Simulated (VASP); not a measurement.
# AgF (distorted wurtzite), LDA single-point calculation: the unnamed code's output and VASP's

```
Ag F
1.0
     3.05580   -0.04510   -0.02960
    -1.56690    2.70450    0.09700
    -0.07140    0.22890    7.31220
Ag F
2 2
Direct
  0.34730 0.67690 0.03530
  0.65590 0.30810 0.56040
  0.29080 0.63360 0.32900
  0.63750 0.32690 0.83230
```

The unnamed code printed

```
SCF 1 converged in 8 iterations: F = -16501.187155 eV  dr2 = 4.73e-8
  greatest PAW one-centre occupation: 1.002 electrons in one spin orbital (limit 2), on the Ag atom at site 1 (counted from 0), in its partial waves of l = 0
SCF converged after 8 iterations
Free energy (F): -16501.187155 eV
Harris-Foulkes:  -16501.187155 eV  (|F-HF|=2.47e-8)
Internal energy: -16501.187146 eV  (E = F + TS)
E sigma→0 (E₀):  -16501.187151 eV
Entropy (-TS):   -0.000009 eV (-0.002 meV/atom)
Fermi energy:    8.729849 eV
--- Per-component energies (eV) ---
  E_band       = -718.424500
  E_kinetic    = 1462.864277
  E_local      = -6471.986668  (includes V_loc(G=0)·N_el)
  E_nonlocal   = 331.698713
  E_hartree    = 2795.024160
  E_xc         = -518.299319
  E_vxc        = -664.545377  (∫ρ·V_xc dr)
  E_paw        = -7919.715695  (= ΣΔE_a)
  E_vpaw       = -966.501647  (= ΣTr[D̂ρ^β])
  E_aug_tail   = 0.004520  (compensation charges beyond the density's cutoff)
  E_ewald      = -6182.453253
  E_core_change = 1.676118  (= ΣΔE_core)
  E_smearing   = -0.000009  (= −TS)
  E_closure    = 0.000000  (closes the sum)
  Σ components = -16501.187155   (vs F -16501.187155, Δ=0.00e0)
--- Forces (eV/Å), atoms counted from 1 ---
  atom   1  Ag    -0.01691436    -0.14521379     0.99874078
  atom   2  Ag     0.09167497    -0.00587554    -1.89140542
  atom   3  F      0.00204941    -0.02758712     0.18984047
  atom   4  F     -0.07679140     0.17868674     0.70277676
  max |Σ_I F_I| component: 4.74e-5 eV/Å
--- Stress (GPa, compression-positive) ---
       -4.660102       0.008330      -0.051170
        0.008330      -4.009418      -0.682345
       -0.051170      -0.682345       1.191366
  P = ⅓ Tr σ = -2.4927 GPa (-24.927 kbar)
--- Band table (eV; the first three rows and the last of 132) ---
  k-point 0: bands = ["-80.9213", "-80.7889", "-44.5097", "-44.4796", "-44.4592", "-44.3798", "-44.3504", "-44.3405", "-13.8841", "-12.5707", "2.2290", "3.5127", "4.3229", "4.6359", "5.3160", "5.6864", "5.8351", "6.3133", "6.3625", "6.5300", "6.8671", "6.9558", "7.0164", "7.0879", "8.0582", "8.1393", "8.8422", "12.2096", "14.1714", "19.8872", "21.8418"]
  k-point 1: bands = ["-80.9213", "-80.7889", "-44.5097", "-44.4796", "-44.4592", "-44.3798", "-44.3504", "-44.3405", "-13.8829", "-12.5724", "2.2458", "3.4721", "4.3249", "4.6464", "5.4330", "5.6661", "5.8207", "6.1993", "6.3523", "6.5098", "6.6914", "6.7889", "7.2736", "7.3367", "7.9723", "8.0565", "9.2092", "11.3646", "15.1503", "18.6345", "23.3118"]
  k-point 2: bands = ["-80.9213", "-80.7889", "-44.5097", "-44.4796", "-44.4592", "-44.3798", "-44.3504", "-44.3405", "-13.8817", "-12.5741", "2.2636", "3.4312", "4.3278", "4.6565", "5.6004", "5.6482", "5.8693", "5.9342", "6.3746", "6.4969", "6.6302", "6.6844", "7.4823", "7.5580", "7.8314", "7.9322", "9.9824", "10.3123", "16.4990", "17.1797", "25.1882"]
  k-point 131: bands = ["-80.9171", "-80.7846", "-44.5279", "-44.4986", "-44.4870", "-44.4303", "-44.3697", "-44.3370", "-13.6638", "-12.3506", "2.5837", "2.9709", "3.8694", "4.2546", "4.3161", "5.4251", "5.6940", "5.8334", "6.9927", "7.2976", "7.4077", "7.4675", "7.7116", "7.7925", "8.0776", "8.3082", "13.1297", "13.4552", "15.3912", "15.6027", "20.6298"]
```

The two codes use different PAW datasets and cutoffs. VASP's cell holds 36 valence electrons and the unnamed code's 52. LDA means the Perdew–Zunger form with relativistic exchange in VASP and the Perdew–Wang form in the unnamed code. The unnamed code's stress includes a Pulay correction; VASP's doesn't.

What does VASP give for the same cell and level of theory?

gap between bands v and c on the k mesh 0.28 eV; least direct gap on the k mesh 0.71 eV; pressure -2.6 GPa; largest force 1.94 eV/Å.

From OUTCAR

```
k-points           NKPTS =    132   k-points in BZ     NKDIM =    132   number of bands    NBANDS=     26

   NELECT =      36.0000    total number of electrons

   dimension x,y,z NGX =    24 NGY =   24 NGZ =   54
   dimension x,y,z NGXF=    48 NGYF=   48 NGZF=  108

  energy-cutoff  :      520.00
  volume of cell :       59.85
      direct lattice vectors                 reciprocal lattice vectors
     3.055800000 -0.045100000 -0.029600000     0.330043346  0.191315674 -0.002766208
    -1.566900000  2.704500000  0.097000000     0.005396756  0.373298049 -0.011632969
    -0.071400000  0.228900000  7.312200000     0.001264434 -0.004177534  0.136900867

 k-points in reciprocal lattice and weights: KPOINTS created by Atomic Simulation Env
   0.00000000  0.00000000  0.00000000       0.004
   0.12500000 -0.00000000 -0.00000000       0.008
   0.25000000 -0.00000000 -0.00000000       0.008
   0.37500000 -0.00000000 -0.00000000       0.008
   0.50000000 -0.00000000 -0.00000000       0.004
  -0.00000000  0.12500000  0.00000000       0.008
   0.12500000  0.12500000  0.00000000       0.008
   0.25000000  0.12500000 -0.00000000       0.008
   ...

 E-fermi :   2.8684

 k-point     1 :       0.0000    0.0000    0.0000
  band No.  band energies     occupation
      1     -19.7156      2.00000
      2     -18.3951      2.00000
      3      -3.6226      2.00000
      4      -2.3404      2.00000
      5      -1.5314      2.00000
      6      -1.2189      2.00000
      7      -0.5533      2.00000
      8      -0.1829      2.00000
      9      -0.0296      2.00000
     10       0.4377      2.00000
     11       0.4966      2.00000
     12       0.6562      2.00000
     13       1.0065      2.00000
     14       1.0876      2.00000
     15       1.1420      2.00000
     16       1.2145      2.00000
     17       2.1957      2.00000
     18       2.2776      2.00000
     19       2.9853      0.00576
     20       6.3671      0.00000
     21       8.3042      0.00000
     22      14.0281      0.00000
     23      15.9888      0.00000
     24      20.5152      0.00000
     25      20.9116      0.00000
     26      21.3565      0.00000

 k-point     2 :       0.1250   -0.0000   -0.0000
  band No.  band energies     occupation
      1     -19.6803      2.00000
      2     -18.3601      2.00000
      3      -3.5292      2.00000
      4      -2.2409      2.00000
      5      -1.6156      2.00000
      6      -1.4909      2.00000
      7      -0.4993      2.00000
      8      -0.1814      2.00000
      9      -0.0905      2.00000
     10       0.4554      2.00000
     11       0.5585      2.00000
     12       0.8216      2.00000
     13       0.9714      2.00000
     14       1.0194      2.00000
     15       1.1491      2.00000
     16       1.1868      2.00000
     17       1.9763      2.00000
     18       2.3204      2.00000
     19       3.4147      0.00000
     20       6.4681      0.00000
     21       8.9693      0.00000
     22      14.3595      0.00000
     23      16.1998      0.00000
     24      18.5439      0.00000
     25      20.0661      0.00000
     26      20.1981      0.00000

 k-point     3 :       0.2500   -0.0000   -0.0000
  band No.  band energies     occupation
      1     -19.5939      2.00000
      2     -18.2738      2.00000
      3      -3.3681      2.00000
      4      -2.3114      2.00000
      5      -1.8909      2.00000
      6      -1.6564      2.00000
      7      -0.8458      2.00000
      8      -0.1028      2.00000
      9      -0.0135      2.00000
     10       0.3795      2.00000
     11       0.7685      2.00000
     12       0.8997      2.00000
     13       0.9246      2.00000
     14       1.0287      2.00000
     15       1.2494      2.00000
     16       1.3352      2.00000
     17       2.1791      2.00000
     18       2.4145      2.00000
     19       4.2834      0.00000
     20       6.7681      0.00000
     21      10.5715      0.00000
     22      14.8012      0.00000
     23      15.1254      0.00000
     24      16.7393      0.00000
     25      17.0321      0.00000
     26      18.2496      0.00000

 ...

  Total       -1.7929593     -1.5461721      0.4694470      0.0060341     -0.2649817     -0.0318395
  in kB      -47.9959768    -41.3896955     12.5666922      0.1615278     -7.0933307     -0.8523169
  external PRESSURE =     -25.6063267 kB  Pullay stress =       0.0000000 kB

 POSITION                                       TOTAL-FORCE (eV/Angst)
 -----------------------------------------------------------------------------------
     -0.00188      1.82309      0.31350        -0.016368     -0.150588      0.983907
      1.48152      0.93195      4.10823         0.092241     -0.010606     -1.933557
     -0.12765      1.77576      2.45857         0.002743     -0.025155      0.211596
      1.37643      1.04586      6.09878        -0.078617      0.186349      0.738054
 -----------------------------------------------------------------------------------
    total drift:                               -0.000486     -0.000244     -0.000430

  FREE ENERGIE OF THE ION-ELECTRON SYSTEM (eV)
  ---------------------------------------------------
  free  energy   TOTEN  =       -15.2870974173 eV

  energy  without entropy=      -15.2870898056  energy(sigma->0) =      -15.28709361
```

Timing: the LDA single point behind this (4 atoms in its input) needed 2.2 min of wall time on one MPI rank of Intel Xeon Platinum 8488C. The command was `mpirun -np 1 vasp_std`. The host was shared with other jobs.
